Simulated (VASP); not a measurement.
Method: MS2 meta-GGA, VASP's PBE PAW potentials (set 64) (plane waves; VASP).

Input for VASP

INCAR:
```
ALGO  =  Normal
EDIFF  =  1E-6
EDIFFG  =  -0.01
ENCUT  =  520
IBRION  =  2
ISIF  =  3
ISMEAR  =  1
LASPH  =  .TRUE.
LCHARG  =  .FALSE.
LMAXMIX  =  4
LMIXTAU  =  .TRUE.
LREAL  =  .FALSE.
LWAVE  =  .FALSE.
METAGGA  =  MS2
NELM  =  100
NSW  =  60
PREC  =  Accurate
SIGMA  =  0.1
SYSTEM  =  PdIn
```

File KPOINTS:
```
Automatic
0
Gamma
 10 10 10
```

File POSCAR:
```
PdIn
1.0
  3.2500000000   0.0000000000   0.0000000000
  0.0000000000   3.2500000000   0.0000000000
  0.0000000000   0.0000000000   3.2500000000
In Pd
1 1
Cart
  1.6250000000   1.6250000000   1.6250000000
  0.0000000000   0.0000000000   0.0000000000
```

POTCAR, in this order: In_d Pd (PBE.64 set). Program: vasp_std.

What VASP printed:

OSZICAR:
```
       N       E                     dE             d eps       ncg     rms          rms(c)
DAV:   1     0.136848631856E+03    0.13685E+03   -0.10717E+04  1717   0.186E+03
DAV:   2    -0.201571877792E+02   -0.15701E+03   -0.15377E+03  1750   0.376E+02
DAV:   3    -0.276270753107E+02   -0.74699E+01   -0.73913E+01  2163   0.895E+01
DAV:   4    -0.277374488719E+02   -0.11037E+00   -0.11036E+00  1967   0.103E+01
DAV:   5    -0.277422309793E+02   -0.47821E-02   -0.47820E-02  2584   0.201E+00    0.271E+01
DAV:   6    -0.532565118704E+01    0.22417E+02   -0.65013E+01  1820   0.148E+02    0.793E+00
DAV:   7    -0.362081443802E+01    0.17048E+01   -0.41418E+00  2065   0.335E+01    0.497E+00
DAV:   8    -0.358885577340E+01    0.31959E-01   -0.56943E-01  1880   0.637E+00    0.242E+00
DAV:   9    -0.358424284450E+01    0.46129E-02   -0.46561E-01  2079   0.138E+01    0.196E+00
DAV:  10    -0.355977110284E+01    0.24472E-01   -0.46343E-02  2065   0.417E+00    0.697E-01
DAV:  11    -0.355343894465E+01    0.63322E-02   -0.16010E-02  2170   0.224E+00    0.158E-01
DAV:  12    -0.355302047179E+01    0.41847E-03   -0.21777E-03  2170   0.930E-01    0.794E-02
DAV:  13    -0.355311544518E+01   -0.94973E-04   -0.13215E-03  1883   0.475E-01    0.111E-01
DAV:  14    -0.355303758944E+01    0.77856E-04   -0.14833E-03  1890   0.560E-01    0.883E-03
DAV:  15    -0.355304689242E+01   -0.93030E-05   -0.21790E-05  1939   0.673E-02    0.189E-02
DAV:  16    -0.355304831056E+01   -0.14181E-05   -0.64181E-07  1190   0.156E-02    0.157E-02
DAV:  17    -0.355304832652E+01   -0.15960E-07   -0.12257E-05  1827   0.313E-02    0.632E-03
DAV:  18    -0.355305005851E+01   -0.17320E-05   -0.54671E-06  1757   0.373E-02    0.184E-03
DAV:  19    -0.355305086032E+01   -0.80181E-06   -0.25956E-07   924   0.996E-03
   1 F= -.35530509E+01 E0= -.35524661E+01  d E =-.355305E+01
```

OUTCAR:
```
------------------------ aborting loop because EDIFF is reached ----------------------------------------
  FORCE on cell =-STRESS in cart. coord.  units (eV):
  Direction    XX          YY          ZZ          XY          YZ          ZX
  --------------------------------------------------------------------------------------
  Total       -0.0003252     -0.0003252     -0.0003252      0.0000000      0.0000000     -0.0000000
  in kB       -0.0151767     -0.0151767     -0.0151767      0.0000000      0.0000000     -0.0000000
  external PRESSURE =      -0.0151767 kB  Pullay stress =       0.0000000 kB
  volume of cell :       34.33
      direct lattice vectors                 reciprocal lattice vectors
     3.250000000  0.000000000  0.000000000     0.307692308  0.000000000  0.000000000
     0.000000000  3.250000000  0.000000000     0.000000000  0.307692308  0.000000000
     0.000000000  0.000000000  3.250000000     0.000000000  0.000000000  0.307692308
 POSITION                                       TOTAL-FORCE (eV/Angst)
 -----------------------------------------------------------------------------------
      1.62500      1.62500      1.62500         0.000000      0.000000      0.000000
      0.00000      0.00000      0.00000         0.000000      0.000000      0.000000
 -----------------------------------------------------------------------------------
    total drift:                                0.000000      0.000000     -0.000000
  FREE ENERGIE OF THE ION-ELECTRON SYSTEM (eV)
  ---------------------------------------------------
  free  energy   TOTEN  =        -3.5530508603 eV

  energy  without entropy=       -3.5512965897  energy(sigma->0) =       -3.55246610

 reached required accuracy - stopping structural energy minimisation
```
(Selected blocks of OUTCAR.)

OUTCAR:
```
 val. band max:       10.8088072681   @ k =   0.3000   0.1000   0.1000

 cond. band min:      10.8389380525   @ k =   0.4000   0.3000   0.2000


 Fermi energy:        10.8260190385

 k-point     1 :       0.0000    0.0000    0.0000
  band No.  band energies     occupation
      1      -4.5100      2.00000
      2      -4.5100      2.00000
      3      -4.0855      2.00000
      4      -4.0855      2.00000
      5      -4.0855      2.00000
      6       0.3566      2.00000
      7       6.6392      2.00000
      8       6.6392      2.00000
      9       8.3716      2.00000
     10       8.3716      2.00000
     11       8.3716      2.00000
     12      14.9401      0.00000
     13      14.9401      0.00000
     14      14.9401      0.00000
     15      20.8324      0.00000

 k-point     2 :       0.1000    0.0000    0.0000
  band No.  band energies     occupation
      1      -4.5039      2.00000
      2      -4.4743      2.00000
      3      -4.0963      2.00000
      4      -4.0963      2.00000
      5      -4.0821      2.00000
      6       0.5194      2.00000
      7       6.6401      2.00000
      8       6.6660      2.00000
      9       8.2457      2.00000
     10       8.2457      2.00000
     11       8.3638      2.00000
     12      13.8958      0.00000
     13      15.2709      0.00000
     14      15.2709      0.00000
     15      21.0235      0.00000

 k-point     3 :       0.2000    0.0000    0.0000
  band No.  band energies     occupation
      1      -4.4878      2.00000
      2      -4.3811      2.00000
      3      -4.1247      2.00000
      4      -4.1247      2.00000
      5      -4.0734      2.00000
      6       1.0056      2.00000
      7       6.6426      2.00000
      8       6.6754      2.00000
      9       7.9497      2.00000
     10       7.9497      2.00000
     11       8.3432      2.00000
     12      12.0214     -0.00000
     13      16.1799      0.00000
     14      16.1799      0.00000
     15      21.0606      0.00000
...
```

Unless said otherwise, spin-orbit coupling is left out, though it shifts the bands of the heavy elements here.

The compound is PdIn in the CsCl type structure. The cell was free to relax at this level, but its starting stress was already so small that the relaxation stopped at the first step, with the lattice constant still at 3.25 Å. The electron count is odd and the run is not spin-polarised, which forces a metal.
